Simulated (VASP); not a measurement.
# Sr2H6Os (Fm-3m) in VASP: single point with PBEsol

Aim: the single point of Sr2H6Os with PBEsol.

Everything below comes from runs of VASP 6.6.1. Logs are shortened: lines on timing, memory, paths and dates and some standing lists are left out, and cuts for length are marked.

### 1 The cell of the first run

Symmetry: Fm-3m, No. 225, cubic system. The conventional cell has a = 7.546 Å, b = 7.546 Å, c = 7.546 Å, α = 90.00°, β = 90.00°, γ = 90.00°. Within 2.2 Å of Os (site symmetry m-3m) lie 6 H at 1.68 Å. Sr (site symmetry -43m) has 12 H at 2.68 Å and 4 Os at 3.27 Å within 3.5 Å. H (site symmetry 4mm) has 1 Os at 1.68 Å within 2.2 Å.

### 2 Single point, PBEsol

The input, POSCAR:

```
Sr2H6Os
1.0
    0.0000000000      3.7730380000      3.7730380000
    3.7730380000      0.0000000000      3.7730380000
    3.7730380000      3.7730380000      0.0000000000
Os Sr H
1 2 6
Direct
    0.0000000000      0.0000000000      0.0000000000
    0.2500000000      0.2500000000      0.2500000000
    0.7500000000      0.7500000000      0.7500000000
    0.7770000000      0.2230000000      0.2230000000
    0.2230000000      0.7770000000      0.2230000000
    0.2230000000      0.7770000000      0.7770000000
    0.7770000000      0.2230000000      0.7770000000
    0.2230000000      0.2230000000      0.7770000000
    0.7770000000      0.7770000000      0.2230000000
```

The input, INCAR.step1:

```
ALGO     = Normal         # electronic algorithm
EDIFF    = 1E-6           # SCF threshold, eV
ENCUT    = 520            # plane-wave cutoff, eV
GGA      = PS             # functional
ISIF     = 2              # what is computed and relaxed
ISMEAR   = -1             # smearing method
LASPH    = T              # aspherical terms in the spheres
LCHARG   = T              # write CHGCAR
LMAXMIX  = 4              # l up to which the mixer works
LREAL    = F              # projectors in reciprocal space
LWAVE    = F              # write WAVECAR
NBANDS   = 27             # bands
NELM     = 60             # most SCF steps
PREC     = Accurate       # precision mode
SIGMA    = 0.0159         # smearing width, eV
```

The input, KPOINTS.step1:

```
k-points
0
Gamma
  6 6 6
```

The input, INCAR.step2:

```
ALGO     = Normal         # electronic algorithm
EDIFF    = 1E-6           # SCF threshold, eV
ENCUT    = 520            # plane-wave cutoff, eV
GGA      = PS             # functional
ICHARG   = 11             # starting density
ISIF     = 2              # what is computed and relaxed
ISMEAR   = -5             # smearing method
LASPH    = T              # aspherical terms in the spheres
LCHARG   = F              # write CHGCAR
LMAXMIX  = 4              # l up to which the mixer works
LORBIT   = 11             # projections on sites
LREAL    = F              # projectors in reciprocal space
LWAVE    = F              # write WAVECAR
NEDOS    = 1001           # points of the DOS
NELM     = 60             # most SCF steps
PREC     = Accurate       # precision mode
SIGMA    = 0.0159         # smearing width, eV
```

The input, KPOINTS.step2:

```
k-points
0
Gamma
  9 9 9
```

Potentials or basis: VASP PAW PBE potentials, release 64 (Os, Sr_sv, H).

Run with:

```bash
cat potpaw_PBE.64/Os/POTCAR potpaw_PBE.64/Sr_sv/POTCAR potpaw_PBE.64/H/POTCAR > POTCAR
cp INCAR.step1 INCAR
cp KPOINTS.step1 KPOINTS
mpirun -np 1 vasp_std > vasp.out
cp INCAR.step2 INCAR
cp KPOINTS.step2 KPOINTS
mpirun -np 1 vasp_std > vasp.out
```

OUTCAR:

```text
EDIFF = 1E-6
   ENCUT = 520
   GGA = PS
   ICHARG = 11
   ISIF = 2
   ISMEAR = -5
   LASPH = T
   LORBIT = 11
   LREAL = F
   NELM = 60
   PREC = Accurate

 ion  position               nearest neighbor table
   1  0.000  0.000  0.000-   4 1.68   5 1.68   6 1.68   7 1.68   8 1.68   9 1.68   2 3.27   3 3.27
                             3 3.27   3 3.27   3 3.27   2 3.27   2 3.27   2 3.27
   2  0.250  0.250  0.250-   4 2.68   7 2.68   9 2.68   5 2.68   6 2.68   9 2.68   6 2.68   7 2.68
                             8 2.68   4 2.68   5 2.68   8 2.68   1 3.27   1 3.27   1 3.27   1 3.27
   3  0.750  0.750  0.750-   6 2.68   7 2.68   9 2.68   4 2.68   5 2.68   9 2.68   4 2.68   7 2.68
                             8 2.68   5 2.68   6 2.68   8 2.68   1 3.27   1 3.27   1 3.27   1 3.27
   4  0.777  0.223  0.223-   1 1.68   3 2.68   3 2.68   2 2.68   2 2.68
   5  0.223  0.777  0.223-   1 1.68   3 2.68   3 2.68   2 2.68   2 2.68
   6  0.223  0.777  0.777-   1 1.68   3 2.68   3 2.68   2 2.68   2 2.68
   7  0.777  0.223  0.777-   1 1.68   3 2.68   3 2.68   2 2.68   2 2.68
   8  0.223  0.223  0.777-   1 1.68   3 2.68   3 2.68   2 2.68   2 2.68
   9  0.777  0.777  0.223-   1 1.68   3 2.68   3 2.68   2 2.68   2 2.68

  LATTYP: Found a face centered cubic cell.
 ALAT       =     7.5460760000

  Lattice vectors:

 A1 = (   0.0000000000,   3.7730380000,   3.7730380000)
 A2 = (   3.7730380000,   0.0000000000,   3.7730380000)
 A3 = (   3.7730380000,   3.7730380000,   0.0000000000)

Analysis of symmetry for initial positions (statically):
=====================================================================
 Subroutine PRICEL returns:
 Original cell was already a primitive cell.

 Routine SETGRP: Setting up the symmetry group for a
 face centered cubic supercell.

 Subroutine GETGRP returns: Found 48 space group operations
 (whereof 48 operations were pure point group operations)
 out of a pool of 48 trial point group operations.

The static configuration has the point symmetry O_h .

Analysis of symmetry for dynamics (positions and initial velocities):
=====================================================================
 Subroutine PRICEL returns:
 Original cell was already a primitive cell.

 Routine SETGRP: Setting up the symmetry group for a
 face centered cubic supercell.

 Subroutine GETGRP returns: Found 48 space group operations
 (whereof 48 operations were pure point group operations)
 out of a pool of 48 trial point group operations.

The dynamic configuration has the point symmetry O_h .

 Subroutine INISYM returns: Found 48 space group operations
 (whereof 48 operations are pure point group operations),
 and found     1 'primitive' translations

----------------------------------------------------------------------------------------

                                     Primitive cell

  volume of cell :     107.4245

  direct lattice vectors                    reciprocal lattice vectors
     0.000000000  3.773038000  3.773038000    -0.132519206  0.132519206  0.132519206
     3.773038000  0.000000000  3.773038000     0.132519206 -0.132519206  0.132519206
     3.773038000  3.773038000  0.000000000     0.132519206  0.132519206 -0.132519206

  length of vectors
     5.335881511  5.335881511  5.335881511     0.229529998  0.229529998  0.229529998

  position of ions in fractional coordinates (direct lattice)
     0.000000000  0.000000000  0.000000000
     0.250000000  0.250000000  0.250000000
     0.750000000  0.750000000  0.750000000
     0.777000000  0.223000000  0.223000000
     0.223000000  0.777000000  0.223000000
     0.223000000  0.777000000  0.777000000
     0.777000000  0.223000000  0.777000000
     0.223000000  0.223000000  0.777000000
     0.777000000  0.777000000  0.223000000

  ion indices of the primitive-cell ions
   primitive index   ion index
                 1           1
                 2           2
                 3           3
                 4           4
                 5           5
                 6           6
                 7           7
                 8           8
                 9           9

----------------------------------------------------------------------------------------

 KPOINTS: k-points

Automatic generation of k-mesh.
 Grid dimensions read from file:
 generate k-points for:    9    9    9

 Generating k-lattice:

  Cartesian coordinates                     Fractional coordinates (reciprocal lattice)
    -0.014724356  0.014724356  0.014724356     0.111111111  0.000000000  0.000000000
     0.014724356 -0.014724356  0.014724356     0.000000000  0.111111111  0.000000000
     0.014724356  0.014724356 -0.014724356     0.000000000  0.000000000  0.111111111

  Length of vectors
     0.025503333  0.025503333  0.025503333

  Shift w.r.t. Gamma in fractional coordinates (k-lattice)
     0.000000000  0.000000000  0.000000000

 TETIRR: Found    115 inequivalent tetrahedra from     4374

 Subroutine IBZKPT returns following result:
 ===========================================

 Found     35 irreducible k-points:

 Following reciprocal coordinates:
            Coordinates               Weight
  0.000000  0.000000  0.000000      1.000000
  0.111111  0.000000  0.000000      8.000000
  0.222222  0.000000  0.000000      8.000000
  0.333333  0.000000  0.000000      8.000000
  0.444444  0.000000  0.000000      8.000000
  0.111111  0.111111  0.000000      6.000000
[... 16 lines left out ...]
 -0.333333  0.333333  0.000000     12.000000
  0.444444  0.444444  0.000000      6.000000
 [... further k-points ...]
   k-points           NKPTS =     35   k-points in BZ     NKDIM =     35   number of bands    NBANDS=     22
   number of dos      NEDOS =   1001   number of ions     NIONS =      9
   total plane-waves  NPLWV =  64000
   dimension x,y,z NGX =    40 NGY =   40 NGZ =   40
   dimension x,y,z NGXF=    80 NGYF=   80 NGZF=   80
   ions per type =               1   2   6
   NGX,Y,Z   is equivalent  to a cutoff of  12.46, 12.46, 12.46 a.u.
   NGXF,Y,Z  is equivalent  to a cutoff of  24.92, 24.92, 24.92 a.u.
 SYSTEM =  unknown system
   PREC   = accura    normal or accurate (medium, high low for compatibility)
   ISTART =      0    job   : 0-new  1-cont  2-samecut
   ICHARG =     11    charge: 1-file 2-atom 10-const
   ISPIN  =      1    spin polarized calculation?
   LNONCOLLINEAR =      F non collinear calculations
   LSORBIT =      F    spin-orbit coupling
   LASPH  =      T    aspherical Exc in radial PAW
   ENCUT  =  520.0 eV  38.22 Ry    6.18 a.u.   9.92  9.92  9.92*2*pi/ulx,y,z
   NELM   =     60;   NELMIN=  2; NELMDL=  0     # of ELM steps
   EDIFF  = 0.1E-05   stopping-criterion for ELM
   LREAL  =      F    real-space projection
[... 7 lines left out ...]
   TEBEG  =    0.0;   TEEND  =   0.0 temperature during run
   PSTRESS=    0.0 pullay stress
   NELECT =      34.0000    total number of electrons
   NUPDOWN=      -1.0000    fix difference up-down
   EMIN   =  10.00;   EMAX   =-10.00  energy-range for DOS
   EFERMI =   0.00;   METHOD = LEGACY
   ISMEAR =    -5;   SIGMA  =   0.02  broadening in eV -4-tet -1-fermi 0-gaus
   EFERMI_NEDOS =   21; number of points for ismear=-14 and -15
   IALGO  =     38    algorithm
   IMIX   =      4    mixing-type and parameters
     AMIX     =   0.40;   BMIX     =  1.00
     AMIX_MAG =   1.60;   BMIX_MAG =  1.00
  volume/ion in A,a.u.               =      11.94        80.55
  Fermi-wavevector in a.u.,A,eV,Ry     =   1.115664  2.108299 16.935246  1.244705
  Thomas-Fermi vector in A             =   2.252270
   LORBIT       =     11    0 simple, 1 ext, 2 COOP (PROOUT), +10 PAW based schemes
   GGA     = PS    functional components
   LHFCALC =     F    Hartree Fock is set to
   AEXX    =    0.0000 exact exchange contribution
   IVDW    =     0    specifies the selected vdW correction
   LEPSILON=     F    determine dielectric tensor
   LRPA    =     F    only Hartree local field effects (RPA)
 non-spin polarized calculation
 Fermi weights with tetrahedron method with Bloechl corrections
  energy-cutoff  :      520.00
  volume of cell :      107.42
 maximum number of plane-waves:      2906

 number of electron      33.9999999 magnetization

 Free energy of the ion-electron system (eV)
  ---------------------------------------------------
  ext. energy  EPLUGINS =         0.00000000
  ---------------------------------------------------
  free energy    TOTEN  =       -41.03598943 eV

  energy without entropy =      -41.03598943  energy(sigma->0) =      -41.03598943

 E-fermi :   1.3713     XC(G=0):  -9.5999

 val. band max:        1.3480464896   @ k =   0.0000   0.0000   0.0000
 cond. band min:       3.8139247017   @ k =   0.4444   0.4444   0.0000
 fundamental gap:      2.4658782121
 Fermi energy:         1.3713015512

 k-point     1 :       0.0000    0.0000    0.0000
  band No.  band energies     occupation
      1     -32.2889      2.00000
      2     -32.2102      2.00000
      3     -14.5037      2.00000
      4     -14.5037      2.00000
      5     -14.5037      2.00000
      6     -14.2076      2.00000
[... 14 lines left out ...]
     21       8.8957      0.00000
     22       8.9071      0.00000
[... 552 lines left out ...]
  band No.  band energies     occupation
      1     -32.2615      2.00000
      2     -32.2345      2.00000
      3     -14.6708      2.00000
      4     -14.5649      2.00000
      5     -14.5649      2.00000
      6     -14.1763      2.00000
[... 14 lines left out ...]
     21       6.2022      0.00000
     22       6.2022      0.00000

 [... further k-points ...]

------------------------ aborting loop because EDIFF is reached ----------------------------------------

  FORCE on cell =-STRESS in cart. coord.  units (eV):
  Direction    XX          YY          ZZ          XY          YZ          ZX
  --------------------------------------------------------------------------------------
  -------------------------------------------------------------------------------------
  Total        2.1648833      2.1648833      2.1648833     -0.0000000     -0.0000000      0.0000000
  in kB       32.2880288     32.2880288     32.2880288     -0.0000000     -0.0000000      0.0000000
  external PRESSURE =      32.2880288 kB  Pullay stress =       0.0000000 kB

 VOLUME and BASIS-vectors are now :
 -----------------------------------------------------------------------------
  energy-cutoff  :      520.00
  volume of cell :      107.42
      direct lattice vectors                 reciprocal lattice vectors
     0.000000000  3.773038000  3.773038000    -0.132519206  0.132519206  0.132519206
     3.773038000  0.000000000  3.773038000     0.132519206 -0.132519206  0.132519206
     3.773038000  3.773038000  0.000000000     0.132519206  0.132519206 -0.132519206

 POSITION                                       TOTAL-FORCE (eV/Angst)
 -----------------------------------------------------------------------------------
      0.00000      0.00000      0.00000        -0.000000      0.000000      0.000000
      1.88652      1.88652      1.88652        -0.000000     -0.000000     -0.000000
      5.65956      5.65956      5.65956         0.000000      0.000000      0.000000
      1.68277      3.77304      3.77304         0.669708      0.000000      0.000000
      3.77304      1.68277      3.77304        -0.000000      0.669708      0.000000
      5.86330      3.77304      3.77304        -0.669708      0.000000      0.000000
      3.77304      5.86330      3.77304        -0.000000     -0.669708      0.000000
      3.77304      3.77304      1.68277        -0.000000      0.000000      0.669708
      3.77304      3.77304      5.86330        -0.000000      0.000000     -0.669708
 -----------------------------------------------------------------------------------
    total drift:                               -0.000000     -0.000000      0.000000

  FREE ENERGIE OF THE ION-ELECTRON SYSTEM (eV)
  ---------------------------------------------------
  free  energy   TOTEN  =       -41.0359894269 eV

  energy  without entropy=      -41.0359894269  energy(sigma->0) =      -41.03598943

 total charge

# of ion       s       p       d       tot
------------------------------------------
    1        0.652   0.865   6.381   7.898
    2        2.017   5.759   0.217   7.992
    3        2.017   5.759   0.217   7.992
    4        0.546   0.018   0.000   0.564
    5        0.546   0.018   0.000   0.564
    6        0.546   0.018   0.000   0.564
    7        0.546   0.018   0.000   0.564
    8        0.546   0.018   0.000   0.564
    9        0.546   0.018   0.000   0.564
--------------------------------------------------
tot          7.963  12.490   6.815  27.269
```

It took 2.8 min on 1 thread of Intel Xeon 8259CL, shared host; peak memory 0.28 GiB.

What came out:

```yaml
Valence_electrons_inside_the_program's_atomic_spheres: Os 7.90; Sr 7.99; H 0.56
```

Levels at points of the mesh, in eV from the valence-band top:
| k point | band 13 | band 14 | band 15 | band 16 | band 17 | band 18 | band 19 | band 20 | band 21 | band 22 |
| --- | --- | --- | --- | --- | --- | --- | --- | --- | --- | --- |
| (0.00, 0.00, 0.00) | -2.41 | -2.41 | 0.00 | 0.00 | 0.00 | 4.00 | 4.10 | 4.10 | 7.55 | 7.56 |

Caveat: the PAW data sets were made with another functional, which shifts forces and pressure a little; spin-orbit coupling is left out, which moves the levels of the heavy elements.
